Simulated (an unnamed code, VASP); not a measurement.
# Ti2NCl2 (Ti2NCl2 MXene bilayer, AA): VASP beside the unnamed code, part 2 of 2

One calculation is typed for both programs; each brings its own data sets. How far apart do they land? Of the first pair: The structure shown is the start of the unnamed-code relaxation below; VASP solves that cell, so the two are compared at the walk's first step.

VASP 6.6.1 and the unnamed code.

So far: The structure; the unnamed code: relaxation, PBE with D3(BJ).

## (3) VASP: single point, PBE with D3(BJ), start cell, pair 1

Level of this step: PBE with D3(BJ), zero-moment start; plane waves and PAW (Cl, Ti_sv, N) (VASP).

The same cell, functional, mesh and smearing now go to VASP, with its own data sets.

Lines of VASP's logs that name or quote its potential files are left out.

File INCAR:

```
SYSTEM = Ti2NCl2
PREC = Accurate
ENCUT = 520
EDIFF = 1E-06
NELM = 200
ISMEAR = -1
SIGMA = 0.05
LREAL = .FALSE.
ALGO = Normal
GGA = PE
IVDW = 12
NBANDS = 58
ISPIN = 2
MAGMOM = -0 -0 0 0 -0 -0 0 0 0 -0
LASPH = .TRUE.
LMAXMIX = 4
LORBIT = 11
LWAVE = .FALSE.
LCHARG = .FALSE.
ISIF = 2
LDIPOL = .TRUE.
IDIPOL = 3
DIPOL = 0.5 0.5 0.5
LVHAR = .TRUE.
GGA_COMPAT = .FALSE.
NELMDL = -8
KPAR = 2
```

File POSCAR:

```
Ti2NCl2
1.0
    3.0287400000      0.0000000000      0.0000000000
   -1.5143700000      2.6229660000      0.0000000000
    0.0000000000      0.0000000000     60.6013320000
Cl Ti N
4 4 2
Direct
    0.3333333333      0.6666666667      0.3778794829
    0.6666666667      0.3333333333      0.4744230044
    0.3333333333      0.6666666667      0.5255769956
    0.6666666667      0.3333333333      0.6221205171
    0.6666666667      0.3333333333      0.4064312151
    0.3333333333      0.6666666667      0.4458712723
    0.6666666667      0.3333333333      0.5541287277
    0.3333333333      0.6666666667      0.5935687849
    0.0000000000      0.0000000000      0.4261512437
    0.0000000000      0.0000000000      0.5738487563
```

File KPOINTS:

```
Automatic mesh
0
Gamma
12 12 1
0 0 0
```

PAW data sets: Cl, Ti_sv and N (PBE family, release 64).

Command:

```bash
> mpirun -np 2 vasp_std
```

Numbers of over 12 decimals in the logs are rounded to 6 here.

Output:

```text
[banner, memory and clock lines left out]
running    2 mpi-ranks, on    1 nodes
 distrk:  each k-point on    1 cores,    2 groups
 distr:  one band on    1 cores,    1 groups

 POSCAR found type information on POSCAR ClTiN
 POSCAR found :  3 types and      10 ions
 LDA part: xc-table for (Slater+PW92), standard interpolation
|                                                                             |
|           W    W    AA    RRRRR   N    N  II  N    N   GGGG   !!!           |
|           W    W   A  A   R    R  NN   N  II  NN   N  G    G  !!!           |
|           W    W  A    A  R    R  N N  N  II  N N  N  G       !!!           |
|           W WW W  AAAAAA  RRRRR   N  N N  II  N  N N  G  GGG   !            |
|           WW  WW  A    A  R   R   N   NN  II  N   NN  G    G                |
|           W    W  A    A  R    R  N    N  II  N    N   GGGG   !!!           |
|                                                                             |
|     One of the lattice vectors is very long (>50 A), but AMIN is rather     |
|     large. This can spoil convergence since charge sloshing might occur     |
|     along the long lattice vector. If problems with convergence are         |
|     observed, try to decrease AMIN to a smaller value (e.g. 0.01).          |
|     Note: This warning only applies if the self-consistency cycle is        |
|     used.                                                                   |
|                                                                             |

 POSCAR, INCAR and KPOINTS ok, starting setup
 FFT: planning ... GRIDC
 FFT: planning ... GRID_SOFT
 FFT: planning ... GRID
 WAVECAR not read
 entering main loop
       N       E                     dE             d eps       ncg     rms          rms(c)
DAV:   1     0.103634228764E+04    0.10363E+04   -0.41542E+04  5136   0.132E+03
DAV:   2     0.833693036128E+02   -0.95297E+03   -0.91911E+03  5326   0.392E+02
DAV:   3    -0.683694299778E+02   -0.15174E+03   -0.14892E+03  6458   0.150E+02
DAV:   4    -0.831683773720E+02   -0.14799E+02   -0.14733E+02  6928   0.426E+01
DAV:   5    -0.845603228553E+02   -0.13919E+01   -0.13907E+01  6730   0.112E+01
DAV:   6    -0.846100236870E+02   -0.49701E-01   -0.49683E-01  6856   0.247E+00
DAV:   7    -0.846119591764E+02   -0.19355E-02   -0.19352E-02  6648   0.392E-01
DAV:   8    -0.846119971705E+02   -0.37994E-04   -0.37990E-04  6864   0.684E-02    0.320E+01
DAV:   9    -0.711748088098E+02    0.13437E+02   -0.78274E+01  6404   0.491E+01    0.115E+01
DAV:  10    -0.707531296875E+02    0.42168E+00   -0.11226E+01  6266   0.193E+01    0.830E+00
DAV:  11    -0.730310665663E+02   -0.22779E+01   -0.20974E+01  6620   0.233E+01    0.111E+01
DAV:  12    -0.707942229348E+02    0.22368E+01   -0.17402E+01  6520   0.156E+01    0.464E+00
DAV:  13    -0.705760115639E+02    0.21821E+00   -0.34977E+00  6470   0.662E+00    0.157E+00
DAV:  14    -0.705736080696E+02    0.24035E-02   -0.64698E-01  6640   0.411E+00    0.135E+00
[...]
DAV:  26    -0.705563972165E+02   -0.29873E-04   -0.59765E-07  3192   0.436E-03    0.113E-03
DAV:  27    -0.705564227245E+02   -0.25508E-04   -0.64085E-07  3404   0.254E-03    0.891E-04
DAV:  28    -0.705564301213E+02   -0.73969E-05   -0.11854E-07  2848   0.202E-03    0.677E-04
DAV:  29    -0.705564371416E+02   -0.70203E-05   -0.12243E-07  2968   0.138E-03    0.527E-04
DAV:  30    -0.705564403783E+02   -0.32367E-05   -0.90967E-08  2812   0.175E-03    0.328E-04
DAV:  31    -0.705564419274E+02   -0.15491E-05   -0.27458E-08  2456   0.847E-04    0.175E-04
DAV:  32    -0.705564430006E+02   -0.10733E-05   -0.22294E-08  2542   0.575E-04    0.195E-04
DAV:  33    -0.705564435158E+02   -0.51518E-06   -0.44500E-09  2354   0.489E-04
   1 F= -.74193637E+02 E0= -.74180038E+02  d E =-.271985E-01  mag=     0.0000
```

OUTCAR, selected parts (step 3):

```text
ion  position               nearest neighbor table
   1  0.333  0.667  0.378-   5 2.46   5 2.46   5 2.46
   2  0.667  0.333  0.474-   6 2.46   6 2.46   6 2.46
   3  0.333  0.667  0.526-   7 2.46   7 2.46   7 2.46
   4  0.667  0.333  0.622-   8 2.46   8 2.46   8 2.46
   5  0.667  0.333  0.406-   9 2.12   9 2.12   9 2.12   1 2.46   1 2.46   1 2.46
   6  0.333  0.667  0.446-   9 2.12   9 2.12   9 2.12   2 2.46   2 2.46   2 2.46
   7  0.667  0.333  0.554-  10 2.12  10 2.12  10 2.12   3 2.46   3 2.46   3 2.46
   8  0.333  0.667  0.594-  10 2.12  10 2.12  10 2.12   4 2.46   4 2.46   4 2.46
   9  0.000  0.000  0.426-   5 2.12   6 2.12   5 2.12   6 2.12   5 2.12   6 2.12
  10  0.000  0.000  0.574-   8 2.12   7 2.12   8 2.12   7 2.12   8 2.12   7 2.12

  LATTYP: Found a hexagonal cell.
 ALAT       =     3.0287400000
 C/A-ratio  =    20.0087600784

 Subroutine GETGRP returns: Found 12 space group operations
 (whereof 12 operations were pure point group operations)

The static configuration has the point symmetry D_3d.

 Found     19 irreducible k-points:

   k-points           NKPTS =     19   k-points in BZ     NKDIM =     19   number of bands    NBANDS=     58

   dimension x,y,z NGX =    24 NGY =   24 NGZ =  480
   dimension x,y,z NGXF=    48 NGYF=   48 NGZF=  960

   ENCUT  =  520.0 eV  38.22 Ry    6.18 a.u.   5.63  5.63112.68*2*pi/ulx,y,z

   NELECT =      86.0000    total number of electrons

 k-points in reciprocal lattice and weights: Automatic mesh
   0.00000000  0.00000000  0.00000000       0.007
   0.08333333  0.00000000  0.00000000       0.042
   0.16666667  0.00000000  0.00000000       0.042
   0.25000000 -0.00000000  0.00000000       0.042
   0.33333333 -0.00000000  0.00000000       0.042
   0.41666667  0.00000000  0.00000000       0.042
   0.50000000 -0.00000000  0.00000000       0.021
   0.08333333  0.08333333  0.00000000       0.042
   0.16666667  0.08333333  0.00000000       0.083
[...]
0.33333333  0.25000000  0.00000000       0.083
   0.33333333  0.33333333  0.00000000       0.014

 dipolmoment           0.000000      0.000000     -0.000000 electrons x Angstroem

 average (electrostatic) potential at core
       1 -97.6522       2 -97.6610       3 -97.6610       4 -97.6522       5 -81.9911
       6 -81.9884       7 -81.9884       8 -81.9911       9 -70.2555      10 -70.2555

 E-fermi :  -0.1419

 spin component 1
 k-point     1 :       0.0000    0.0000    0.0000
  band No.  band energies     occupation
    ...
     42      -1.0336      1.00000
     43      -0.5037      0.99928
     44      -0.5037      0.99928
     45      -0.5006      0.99924
     46      -0.5006      0.99924
     47       0.8042      0.00000
     48       0.8042      0.00000
     49       0.8045      0.00000
     50       0.8045      0.00000
     51       0.8686      0.00000
    ...

 k-point     2 :       0.0833    0.0000    0.0000
  band No.  band energies     occupation
    ...
     42      -0.9747      1.00000
     43      -0.6217      0.99993
     44      -0.6011      0.99990
     45      -0.3711      0.98990
     46      -0.3670      0.98904
     47       0.6349      0.00000
     48       0.6858      0.00000
     49       0.7589      0.00000
     50       0.7615      0.00000
     51       0.8636      0.00000
    ...

 k-point     3 :       0.1667    0.0000    0.0000
  band No.  band energies     occupation
    ...
     40      -3.3251      1.00000
     41      -1.3351      1.00000
     42      -1.2965      1.00000
     43      -0.5473      0.99970
     44      -0.4429      0.99758
     45      -0.0407      0.11672
     46      -0.0353      0.10608
     47       0.5000      0.00000
     48       0.5921      0.00000
     49       0.7037      0.00000
    ...

 k-point     4 :       0.2500   -0.0000    0.0000
  band No.  band energies     occupation
    ...
     39      -3.6864      1.00000
     40      -3.6415      1.00000
     41      -1.8711      1.00000
     42      -1.8297      1.00000
     43      -0.1444      0.51246
     44      -0.0327      0.10129
     45       0.4151      0.00001
     46       0.4210      0.00001
     47       0.4409      0.00001
     48       0.5055      0.00000
    ...

 k-point     5 :       0.3333   -0.0000    0.0000
  band No.  band energies     occupation
    ...
     38      -4.1838      1.00000
     39      -3.8950      1.00000
     40      -3.8456      1.00000
     41      -2.3298      1.00000
     42      -2.2924      1.00000
     43       0.3075      0.00012
     44       0.3295      0.00008
     45       0.4722      0.00000
     46       0.5803      0.00000
     47       0.9106      0.00000
    ...

 k-point     6 :       0.4167    0.0000    0.0000
  band No.  band energies     occupation
    ...
     38      -4.3441      1.00000
     39      -3.9924      1.00000
     40      -3.9409      1.00000
     41      -2.6332      1.00000
     42      -2.6006      1.00000
     43       0.2601      0.00032
     44       0.2744      0.00024
     45       1.0728      0.00000
     46       1.1850      0.00000
     47       1.3195      0.00000
    ...

 Edisp (eV)   -3.63719

  Total       8.33644     8.33644    -8.89253     0.00000     0.00000    -0.00000
  in kB      27.74306    27.74306   -29.59370     0.00000     0.00000    -0.00000
  external pressure =        8.63 kB  Pullay stress =        0.00 kB

  energy-cutoff  :      520.00
  volume of cell :      481.43
      direct lattice vectors                 reciprocal lattice vectors
     3.028740000  0.000000000  0.000000000     0.330170302  0.190623897  0.000000000
    -1.514370000  2.622966000  0.000000000     0.000000000  0.381247794  0.000000000
     0.000000000  0.000000000 60.601332000     0.000000000  0.000000000  0.016501287

 POSITION                                       TOTAL-FORCE (eV/Angst)
 -----------------------------------------------------------------------------------
     -0.00000      1.74864     22.90000         0.000000      0.000000      0.042363
      1.51437      0.87432     28.75067         0.000000      0.000000     -0.086963
     -0.00000      1.74864     31.85067         0.000000     -0.000000      0.086963
      1.51437      0.87432     37.70133        -0.000000     -0.000000     -0.042363
      1.51437      0.87432     24.63027         0.000000      0.000000      1.688244
     -0.00000      1.74864     27.02039         0.000000     -0.000000     -1.643996
      1.51437      0.87432     33.58094        -0.000000      0.000000      1.643996
     -0.00000      1.74864     35.97106        -0.000000     -0.000000     -1.688244
      0.00000      0.00000     25.82533        -0.000000      0.000000      0.008523
      0.00000      0.00000     34.77600         0.000000     -0.000000     -0.008523
 -----------------------------------------------------------------------------------
    total drift:                                0.000000      0.000000      0.000000

  FREE ENERGIE OF THE ION-ELECTRON SYSTEM (eV)
  ---------------------------------------------------
  free  energy   TOTEN  =       -74.1936370784 eV

  energy  without entropy=      -74.1664385717  energy(sigma->0) =      -74.18003783

 vacuum level on the upper side and lower side of the slab         3.742         3.742

 total charge
# of ion       s       p       d       tot
------------------------------------------
    1        1.610   3.563   0.000   5.173
    2        1.611   3.563   0.000   5.174
    3        1.611   3.563   0.000   5.174
    4        1.610   3.563   0.000   5.173
    5        2.165   6.171   2.014  10.350
    6        2.165   6.171   2.015  10.350
    7        2.165   6.171   2.015  10.350
    8        2.165   6.171   2.014  10.350
    9        1.246   2.474   0.000   3.720
   10        1.246   2.474   0.000   3.720
--------------------------------------------------
tot         17.591  43.885   8.058  69.534

 magnetization (x)
# of ion       s       p       d       tot
------------------------------------------
    1       -0.000  -0.000   0.000  -0.000
    2       -0.000  -0.000   0.000  -0.000
    3       -0.000  -0.000   0.000  -0.000
    4       -0.000  -0.000   0.000  -0.000
    5       -0.000   0.000   0.000   0.000
    6       -0.000   0.000   0.000   0.000
    7       -0.000   0.000   0.000   0.000
    8       -0.000   0.000   0.000   0.000
    9        0.000   0.000   0.000   0.000
   10        0.000   0.000   0.000   0.000
--------------------------------------------------
tot         -0.000  -0.000   0.000   0.000

[... 1 further part left out ...]
```

This run allows spin, but its moments start at zero, where symmetry between the spins tends to hold them, although Ti can carry a moment.

## (4) Comparison

Known differences besides the potentials themselves: the unnamed code cuts the interaction across the vacuum, VASP repeats the sheet with a dipole correction (LDIPOL); the cutoff is 420 eV in the unnamed code and 520 eV in VASP. Total energies have different zeros and are not compared.

Forces (eV/Å; atoms numbered as in POSCAR):

```csv
atom,"unnamed code x, y, z","VASP x, y, z"
Cl1,"0.000, 0.000, 0.050","0.000, 0.000, 0.042"
Cl2,"0.000, 0.000, -0.095","0.000, 0.000, -0.087"
Cl3,"0.000, 0.000, 0.095","0.000, 0.000, 0.087"
Cl4,"0.000, 0.000, -0.050","0.000, 0.000, -0.042"
Ti5,"0.000, 0.000, 1.711","0.000, 0.000, 1.688"
Ti6,"0.000, 0.000, -1.666","0.000, 0.000, -1.644"
Ti7,"0.000, 0.000, 1.666","0.000, 0.000, 1.644"
Ti8,"0.000, 0.000, -1.711","0.000, 0.000, -1.688"
N9,"0.000, 0.000, 0.009","0.000, 0.000, 0.009"
N10,"0.000, 0.000, -0.009","0.000, 0.000, -0.009"
```

The forces differ by 8.7 meV/Å r.m.s., which is 1.4 % of the r.m.s. force of 0.609 eV/Å (both taken over all components). Moments aren't recorded for both runs of this pair, so they may hold unlike magnetic states. Where the cell holds vacuum, a pressure given here is an average over it and none of the material.

## (5) the unnamed code: relaxation, PBE with D3(BJ)

This run makes the geometry at which the two programs are then compared.

The structure compared here is the end of the unnamed-code relaxation.

This is the run of step 2 again, met here at its other cell.

## (6) VASP: single point, PBE with D3(BJ), relaxed cell, pair 2

The same cell, functional, mesh and smearing now go to VASP, with its own data sets.

INCAR is that of step 3.

File POSCAR:

```
Ti2NCl2
1.0
    3.1992362715      0.0000000000      0.0000000000
   -1.5996181357      2.7706198838      0.0000000000
    0.0000000000      0.0000000000     60.6013324684
Cl Ti N
4 4 2
Direct
    0.3333333333      0.6666666667      0.3860179230
    0.6666666667      0.3333333333      0.4748711286
    0.3333333333      0.6666666667      0.5251288715
    0.6666666667      0.3333333333      0.6139820768
    0.6666666667      0.3333333333      0.4137313367
    0.3333333333      0.6666666667      0.4472763069
    0.6666666667      0.3333333333      0.5527236932
    0.3333333333      0.6666666667      0.5862686631
    0.0000000000      0.0000000000      0.4304888409
    0.0000000000      0.0000000000      0.5695111590
```

KPOINTS is that of step 3.

Command:

```bash
> mpirun -np 2 vasp_std
```

Output:

```text
[banner, memory and clock lines left out]
running    2 mpi-ranks, on    1 nodes
[...]
LDA part: xc-table for (Slater+PW92), standard interpolation
 [... a notice as in an earlier step ...]

 POSCAR, INCAR and KPOINTS ok, starting setup
[...]
entering main loop
       N       E                     dE             d eps       ncg     rms          rms(c)
DAV:   1     0.101474723733E+04    0.10147E+04   -0.41075E+04  5168   0.129E+03
DAV:   2     0.795213890003E+02   -0.93523E+03   -0.90531E+03  5358   0.380E+02
DAV:   3    -0.704026960997E+02   -0.14992E+03   -0.14766E+03  6326   0.148E+02
DAV:   4    -0.843801148510E+02   -0.13977E+02   -0.13922E+02  6780   0.421E+01
[...]
DAV:  31    -0.718256068011E+02   -0.16628E-05   -0.20462E-08  2720   0.464E-04    0.164E-04
DAV:  32    -0.718256081579E+02   -0.13568E-05   -0.13843E-08  2712   0.379E-04    0.925E-05
DAV:  33    -0.718256089711E+02   -0.81322E-06   -0.84698E-09  2708   0.271E-04
   1 F= -.75274567E+02 E0= -.75257750E+02  d E =-.336346E-01  mag=    -0.0000
```

OUTCAR, selected parts (step 6):

```text
 Edisp (eV)   -3.44896

  Total       0.06998     0.06998     0.06859     0.00000     0.00000    -0.00000
  in kB       0.20873     0.20873     0.20459     0.00000     0.00000    -0.00000
  external pressure =        0.21 kB  Pullay stress =        0.00 kB

 POSITION                                       TOTAL-FORCE (eV/Angst)
 -----------------------------------------------------------------------------------
     -0.00000      1.84708     23.39320        -0.000000      0.000000     -0.003414
      1.59962      0.92354     28.77782         0.000000      0.000000      0.004118
     -0.00000      1.84708     31.82351        -0.000000      0.000000     -0.004118
      1.59962      0.92354     37.20813         0.000000     -0.000000      0.003414
      1.59962      0.92354     25.07267        -0.000000     -0.000000     -0.031935
     -0.00000      1.84708     27.10554         0.000000     -0.000000      0.030443
      1.59962      0.92354     33.49579        -0.000000      0.000000     -0.030443
     -0.00000      1.84708     35.52866         0.000000      0.000000      0.031935
      0.00000      0.00000     26.08820        -0.000000      0.000000      0.000257
      0.00000      0.00000     34.51314        -0.000000     -0.000000     -0.000257
 -----------------------------------------------------------------------------------
    total drift:                                0.000000      0.000000      0.000035

  FREE ENERGIE OF THE ION-ELECTRON SYSTEM (eV)
  ---------------------------------------------------
  free  energy   TOTEN  =       -75.2745672394 eV

  energy  without entropy=      -75.2409326058  energy(sigma->0) =      -75.25774992

 magnetization (x)
# of ion       s       p       d       tot
------------------------------------------
    1        0.000   0.000   0.000   0.000
    2        0.000  -0.000   0.000   0.000
    3        0.000  -0.000   0.000   0.000
    4        0.000   0.000   0.000   0.000
    5        0.000   0.000  -0.000  -0.000
    6        0.000  -0.000  -0.000  -0.000
    7        0.000  -0.000  -0.000  -0.000
    8        0.000   0.000  -0.000  -0.000
    9        0.000  -0.000   0.000  -0.000
   10        0.000  -0.000   0.000  -0.000
--------------------------------------------------
tot          0.000  -0.000  -0.000  -0.000

[... 1 part as in an earlier step ...]

[... 2 further parts left out ...]
[key lines of the parts left out:]
E-fermi :  -0.8624
```

## (7) Side by side

The largest component of a force difference here is 32 meV/Å. Where the cell holds vacuum, a pressure given here is an average over it and none of the material.

## (8) Summary of results

| Item | Value |
| --- | --- |
| r.m.s. force difference (single point, PBE with D3(BJ), start cell, pair 1) | 1.4 % of the r.m.s. force |
| r.m.s. force difference (single point, PBE with D3(BJ), relaxed cell, pair 2) | 12 meV/Å |

**Reading.** The r.m.s. force difference is 12 meV/Å (single point, PBE with D3(BJ), relaxed cell, pair 2), at about the 12 meV/Å picked in this series as the mark of a large difference. Such differences can come from data sets, numerical settings and the points named under the comparisons, not from the functional's error against experiment.

[Lines on the potential files, build, host, timing and source positions are cut from VASP's logs without a mark.]

[Logs are printed without paths, hosts, clocks, repeated set-up lines and the standing remarks that a program may print on its own settings, such as how far it seeks lower states.]

[Hosts, paths, dates, database ids (printed as entryN), source tags and the programs' standing remarks are cut or masked in the printed files.]

[VASP runs that did not converge can be left out without a line of their own.]
